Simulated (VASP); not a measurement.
# SnPbSe2 (P4/mmm) in VASP: single point with PBE

Aim: the single point of SnPbSe2 with PBE.

Everything below comes from runs of VASP 6.6.1. Logs are shortened: lines on timing, memory, paths and dates and some standing lists are left out, and cuts for length are marked.

### 1 The cell of the first run

The structure is tetragonal, space group P4/mmm (No. 123). The conventional cell has a = 4.308 Å, b = 4.308 Å, c = 6.115 Å, α = 90.00°, β = 90.00°, γ = 90.00°. Within 4.0 Å of Sn (site symmetry 4/mmm) lie 6 Se at 3.05 to 3.06 Å. Se (site symmetry 4/mmm) has 4 Pb at 3.05 Å and 2 Sn at 3.06 Å within 4.0 Å. Se (site symmetry 4/mmm) has 4 Sn at 3.05 Å and 2 Pb at 3.06 Å within 4.0 Å. Pb (site symmetry 4/mmm) has 6 Se at 3.05 to 3.06 Å within 4.0 Å.

### 2 Single point, PBE

INCAR

```
SYSTEM = SnPbSe2
ALGO = Normal
EDIFF = 1E-6
ENCUT = 500
GGA = PE
GGA_COMPAT = .FALSE.
ISIF = 2
ISMEAR = 0
LASPH = .TRUE.
LCHARG = .FALSE.
LREAL = .FALSE.
LWAVE = .FALSE.
NBANDS = 28
NELM = 120
PREC = Accurate
SIGMA = 0.2
```

KPOINTS

```
k-points
0
G
  4 4 4
  0 0 0
```

POSCAR

```
SnPbSe2
1.0
    4.3083058983      0.0000000000      0.0000000000
    0.0000000000      4.3083058983      0.0000000000
    0.0000000000      0.0000000000      6.1147028166
Sn Se Pb
1 2 1
Direct
    0.0000000000      0.0000000000      0.0000000000
    0.0000000000      0.0000000000      0.5000000000
    0.5000000000      0.5000000000      0.0000000000
    0.5000000000      0.5000000000      0.5000000000
```

Potentials or basis: VASP PAW PBE potentials, release 64 (Sn_d, Se, Pb_d).

Command:

```console
> cat potpaw_PBE.64/Sn_d/POTCAR potpaw_PBE.64/Se/POTCAR potpaw_PBE.64/Pb_d/POTCAR > POTCAR
> mpirun -np 1 vasp_std > vasp.out
```

OUTCAR:

```text
SYSTEM = SnPbSe2
   EDIFF = 1E-6
   ENCUT = 500
   GGA = PE
   ISIF = 2
   ISMEAR = 0
   LASPH = .TRUE.
   LREAL = .FALSE.
   NELM = 120
   PREC = Accurate

 ion  position               nearest neighbor table
   1  0.000  0.000  0.000-   3 3.05   3 3.05   3 3.05   3 3.05   2 3.06   2 3.06
   2  0.000  0.000  0.500-   4 3.05   4 3.05   4 3.05   4 3.05   1 3.06   1 3.06
   3  0.500  0.500  0.000-   1 3.05   1 3.05   1 3.05   1 3.05   4 3.06   4 3.06
   4  0.500  0.500  0.500-   2 3.05   2 3.05   2 3.05   2 3.05   3 3.06   3 3.06

  LATTYP: Found a simple tetragonal cell.
 ALAT       =     4.3083058983
 C/A-ratio  =     1.4192824189

  Lattice vectors:

 A1 = (   4.3083058983,   0.0000000000,   0.0000000000)
 A2 = (   0.0000000000,   4.3083058983,   0.0000000000)
 A3 = (   0.0000000000,   0.0000000000,   6.1147028166)

Analysis of symmetry for initial positions (statically):
=====================================================================
 Subroutine PRICEL returns:
 Original cell was already a primitive cell.

 Routine SETGRP: Setting up the symmetry group for a
 simple tetragonal supercell.

 Subroutine GETGRP returns: Found 16 space group operations
 (whereof 16 operations were pure point group operations)
 out of a pool of 16 trial point group operations.

The static configuration has the point symmetry D_4h.

Analysis of symmetry for dynamics (positions and initial velocities):
=====================================================================
 Subroutine PRICEL returns:
 Original cell was already a primitive cell.

 Routine SETGRP: Setting up the symmetry group for a
 simple tetragonal supercell.

 Subroutine GETGRP returns: Found 16 space group operations
 (whereof 16 operations were pure point group operations)
 out of a pool of 16 trial point group operations.

The dynamic configuration has the point symmetry D_4h.

 Subroutine INISYM returns: Found 16 space group operations
 (whereof 16 operations are pure point group operations),
 and found     1 'primitive' translations

----------------------------------------------------------------------------------------

                                     Primitive cell

  volume of cell :     113.4981

  direct lattice vectors                    reciprocal lattice vectors
     4.308305898  0.000000000  0.000000000     0.232109795  0.000000000  0.000000000
     0.000000000  4.308305898  0.000000000     0.000000000  0.232109795  0.000000000
     0.000000000  0.000000000  6.114702817     0.000000000  0.000000000  0.163540246

  length of vectors
     4.308305898  4.308305898  6.114702817     0.232109795  0.232109795  0.163540246

  position of ions in fractional coordinates (direct lattice)
     0.000000000  0.000000000  0.000000000
     0.000000000  0.000000000  0.500000000
     0.500000000  0.500000000  0.000000000
     0.500000000  0.500000000  0.500000000

  ion indices of the primitive-cell ions
   primitive index   ion index
                 1           1
                 2           2
                 3           3
                 4           4

----------------------------------------------------------------------------------------

 KPOINTS: k-points

Automatic generation of k-mesh.
 Grid dimensions read from file:
 generate k-points for:    4    4    4

 Generating k-lattice:

  Cartesian coordinates                     Fractional coordinates (reciprocal lattice)
     0.058027449  0.000000000  0.000000000     0.250000000  0.000000000  0.000000000
     0.000000000  0.058027449  0.000000000     0.000000000  0.250000000  0.000000000
     0.000000000  0.000000000  0.040885061     0.000000000  0.000000000  0.250000000

  Length of vectors
     0.058027449  0.058027449  0.040885061

  Shift w.r.t. Gamma in fractional coordinates (k-lattice)
     0.000000000  0.000000000  0.000000000

 Subroutine IBZKPT returns following result:
 ===========================================

 Found     18 irreducible k-points:

 Following reciprocal coordinates:
            Coordinates               Weight
  0.000000  0.000000  0.000000      1.000000
  0.250000  0.000000  0.000000      4.000000
  0.500000  0.000000  0.000000      2.000000
  0.250000  0.250000  0.000000      4.000000
  0.500000  0.250000  0.000000      4.000000
  0.500000  0.500000  0.000000      1.000000
[... 10 lines left out ...]
  0.500000  0.250000  0.500000      4.000000
  0.500000  0.500000  0.500000      1.000000
   k-points           NKPTS =     18   k-points in BZ     NKDIM =     18   number of bands    NBANDS=     28
   number of dos      NEDOS =    301   number of ions     NIONS =      4
   total plane-waves  NPLWV =  49152
   dimension x,y,z NGX =    32 NGY =   32 NGZ =   48
   dimension x,y,z NGXF=    64 NGYF=   64 NGZF=   96
   ions per type =               1   2   1
   NGX,Y,Z   is equivalent  to a cutoff of  12.35, 12.35, 13.05 a.u.
   NGXF,Y,Z  is equivalent  to a cutoff of  24.70, 24.70, 26.10 a.u.
 SYSTEM =  SnPbSe2
   PREC   = accura    normal or accurate (medium, high low for compatibility)
   ISTART =      0    job   : 0-new  1-cont  2-samecut
   ICHARG =      2    charge: 1-file 2-atom 10-const
   ISPIN  =      1    spin polarized calculation?
   LNONCOLLINEAR =      F non collinear calculations
   LSORBIT =      F    spin-orbit coupling
   LASPH  =      T    aspherical Exc in radial PAW
   ENCUT  =  500.0 eV  36.75 Ry    6.06 a.u.   7.86  7.86 11.15*2*pi/ulx,y,z
   NELM   =    120;   NELMIN=  2; NELMDL= -5     # of ELM steps
   EDIFF  = 0.1E-05   stopping-criterion for ELM
   LREAL  =      F    real-space projection
   EDIFFG = 0.1E-04   stopping-criterion for IOM
   NSW    =      0    number of steps for IOM
   IBRION =     -1    ionic relax: 0-MD 1-quasi-New 2-CG
   NFREE  =      0    steps in history (QN), initial steepest desc. (CG)
   ISIF   =      2    stress and relaxation
   ISYM   =      2    0-nonsym 1-usesym 2-fastsym
   POTIM  = 0.5000    time-step for ionic-motion
   TEBEG  =    0.0;   TEEND  =   0.0 temperature during run
   PSTRESS=    0.0 pullay stress
   NELECT =      40.0000    total number of electrons
   NUPDOWN=      -1.0000    fix difference up-down
   EMIN   =  10.00;   EMAX   =-10.00  energy-range for DOS
   EFERMI =   0.00;   METHOD = LEGACY
   ISMEAR =     0;   SIGMA  =   0.20  broadening in eV -4-tet -1-fermi 0-gaus
   EFERMI_NEDOS =   21; number of points for ismear=-14 and -15
   IALGO  =     38    algorithm
   IMIX   =      4    mixing-type and parameters
     AMIX     =   0.40;   BMIX     =  1.00
     AMIX_MAG =   1.60;   BMIX_MAG =  1.00
  volume/ion in A,a.u.               =      28.37       191.48
  Fermi-wavevector in a.u.,A,eV,Ry     =   1.156375  2.185232 18.193753  1.337203
  Thomas-Fermi vector in A             =   2.292996
   LORBIT       =      0    0 simple, 1 ext, 2 COOP (PROOUT), +10 PAW based schemes
   GGA     = PE    functional components
   LHFCALC =     F    Hartree Fock is set to
   AEXX    =    0.0000 exact exchange contribution
   IVDW    =     0    specifies the selected vdW correction
   LEPSILON=     F    determine dielectric tensor
   LRPA    =     F    only Hartree local field effects (RPA)
 non-spin polarized calculation
 Gauss-broadening in eV      SIGMA  =   0.20
  energy-cutoff  :      500.00
  volume of cell :      113.50
 maximum number of plane-waves:      2916
 NGX is ok and might be reduce to    32
   NGX = 15   NGY = 15   NGZ = 23

 number of electron      40.0000016 magnetization

 Free energy of the ion-electron system (eV)
  ---------------------------------------------------
  ext. energy  EPLUGINS =         0.00000000
  ---------------------------------------------------
  free energy    TOTEN  =       -16.37633744 eV

  energy without entropy =      -16.36836750  energy(sigma->0) =      -16.37235247

 E-fermi :   5.3151     XC(G=0):  -9.5054

 val. band max:        5.2769983525   @ k =   0.5000   0.0000   0.5000
 cond. band min:       5.3360112694   @ k =   0.5000   0.0000   0.5000
 fundamental gap:      0.0590129169
 Fermi energy:         5.3151068315

 k-point     1 :       0.0000    0.0000    0.0000
  band No.  band energies     occupation
      1     -16.4174      2.00000
      2     -16.4107      2.00000
      3     -16.4025      2.00000
      4     -16.4025      2.00000
      5     -16.4016      2.00000
      6     -11.7896      2.00000
[... 20 lines left out ...]
     27      11.0654      0.00000
     28      11.3751      0.00000

 k-point     2 :       0.2500    0.0000    0.0000
  band No.  band energies     occupation
      1     -16.4152      2.00000
      2     -16.4055      2.00000
      3     -16.4048      2.00000
      4     -16.4042      2.00000
      5     -16.4024      2.00000
      6     -11.7738      2.00000
[... 20 lines left out ...]
     27      10.7077      0.00000
     28      11.4569      0.00000

 k-point     3 :       0.5000    0.0000    0.0000
  band No.  band energies     occupation
      1     -16.4138      2.00000
      2     -16.4080      2.00000
      3     -16.4058      2.00000
      4     -16.4022      2.00000
      5     -16.3995      2.00000
      6     -11.7609      2.00000
[... 20 lines left out ...]
     27      12.8508      0.00000
     28      12.8920      0.00000

 k-point     4 :       0.2500    0.2500    0.0000
  band No.  band energies     occupation
      1     -16.4119      2.00000
      2     -16.4092      2.00000
      3     -16.4040      2.00000
      4     -16.4039      2.00000
      5     -16.4020      2.00000
      6     -11.7639      2.00000
[... 20 lines left out ...]
     27      10.0376      0.00000
     28      12.5875      0.00000

 k-point     5 :       0.5000    0.2500    0.0000
  band No.  band energies     occupation
      1     -16.4143      2.00000
      2     -16.4097      2.00000
      3     -16.4055      2.00000
      4     -16.4037      2.00000
      5     -16.3969      2.00000
      6     -11.7740      2.00000
[... 20 lines left out ...]
     27      10.6453      0.00000
     28      10.9793      0.00000

 k-point     6 :       0.5000    0.5000    0.0000
  band No.  band energies     occupation
      1     -16.4204      2.00000
      2     -16.4069      2.00000
      3     -16.4053      2.00000
      4     -16.4053      2.00000
      5     -16.3930      2.00000
      6     -11.8149      2.00000
[... 277 lines left out ...]
      5     -16.3991      2.00000
      6     -11.7437      2.00000
[... 20 lines left out ...]
     27      13.4282      0.00000
     28      13.5725      0.00000

 k-point    16 :       0.2500    0.2500    0.5000
  band No.  band energies     occupation
      1     -16.4105      2.00000
      2     -16.4088      2.00000
      3     -16.4041      2.00000
      4     -16.4040      2.00000
      5     -16.4020      2.00000
      6     -11.7531      2.00000
[... 20 lines left out ...]
     27      12.6657      0.00000
     28      12.8540      0.00000

 k-point    17 :       0.5000    0.2500    0.5000
  band No.  band energies     occupation
      1     -16.4142      2.00000
      2     -16.4079      2.00000
      3     -16.4056      2.00000
      4     -16.4038      2.00000
      5     -16.3968      2.00000
      6     -11.7740      2.00000
[... 20 lines left out ...]
     27      12.4194      0.00000
     28      12.6672      0.00000

 k-point    18 :       0.5000    0.5000    0.5000
  band No.  band energies     occupation
      1     -16.4204      2.00000
      2     -16.4054      2.00000
      3     -16.4054      2.00000
      4     -16.4050      2.00000
      5     -16.3930      2.00000
      6     -11.8150      2.00000
[... 20 lines left out ...]
     27      12.5922      0.00000
     28      12.5929      0.00000

------------------------ aborting loop because EDIFF is reached ----------------------------------------

  FORCE on cell =-STRESS in cart. coord.  units (eV):
  Direction    XX          YY          ZZ          XY          YZ          ZX
  --------------------------------------------------------------------------------------
  -------------------------------------------------------------------------------------
  Total        0.6833869      0.6833869      0.3043295      0.0000000     -0.0000000      0.0000000
  in kB        9.6469227      9.6469227      4.2960195      0.0000000     -0.0000000      0.0000000
  external PRESSURE =       7.8632883 kB  Pullay stress =       0.0000000 kB

 VOLUME and BASIS-vectors are now :
 -----------------------------------------------------------------------------
  energy-cutoff  :      500.00
  volume of cell :      113.50
      direct lattice vectors                 reciprocal lattice vectors
     4.308305898  0.000000000  0.000000000     0.232109795  0.000000000  0.000000000
     0.000000000  4.308305898  0.000000000     0.000000000  0.232109795  0.000000000
     0.000000000  0.000000000  6.114702817     0.000000000  0.000000000  0.163540246

 POSITION                                       TOTAL-FORCE (eV/Angst)
 -----------------------------------------------------------------------------------
      0.00000      0.00000      0.00000         0.000000      0.000000      0.000000
      0.00000      0.00000      3.05735         0.000000      0.000000      0.000000
      2.15415      2.15415      0.00000         0.000000      0.000000      0.000000
      2.15415      2.15415      3.05735         0.000000      0.000000      0.000000
 -----------------------------------------------------------------------------------
    total drift:                                0.000000      0.000000     -0.000000

  FREE ENERGIE OF THE ION-ELECTRON SYSTEM (eV)
  ---------------------------------------------------
  free  energy   TOTEN  =       -16.3763374422 eV

  energy  without entropy=      -16.3683675020  energy(sigma->0) =      -16.37235247
```

Run time: 35 s. Hardware: 1 thread of Intel Xeon 8481C, shared host; peak memory 0.24 GiB.

What came out:

```yaml
Free_energy: -16.3763 eV
Pressure: 0.8 GPa
Band_gap_on_the_k_mesh: 0.06 eV
```

Caveat: spin-orbit coupling is left out, which moves the levels of the heavy elements. A k mesh can miss the band edges.
